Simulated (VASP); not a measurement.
```xyz
2
Lattice="0.0000 3.0019 3.0019 3.0019 0.0000 3.0019 3.0019 3.0019 0.0000" Properties=species:S:1:pos:R:3 pbc="T T T"
Pb     0.0000     0.0000     0.0000
S      3.0019     3.0019     3.0019
```

Level of theory: PBE GGA, VASP's PBE PAW potentials (set 64) (plane waves; VASP). Run with 480 eV cut-off, 8×8×8 Γ-centred mesh, Gaussian smearing of 0.050 eV, potentials Pb_d S.

Each relaxation starts from this cell; other phases were not tried.

**Question.** The cell is relaxed at 20 GPa. What happens?

**Answer.** The volume per atom goes from 27.05 to 21.45 Å³ (-20.7 %), and the cell becomes a = b = c = 5.5566 Å, α = β = γ = 90.00°, space group Fm-3m.

**Question.** The cell is relaxed at 30 GPa. What happens?

**Answer.** The volume per atom goes from 27.05 to 20.02 Å³ (-26.0 %), and the cell becomes a = b = c = 5.4306 Å, α = β = γ = 90.00°, space group Fm-3m.

Failed runs are left out, and for metals the shear rows, which the mesh's noise covers.

The compound is PbS in the rock salt structure.
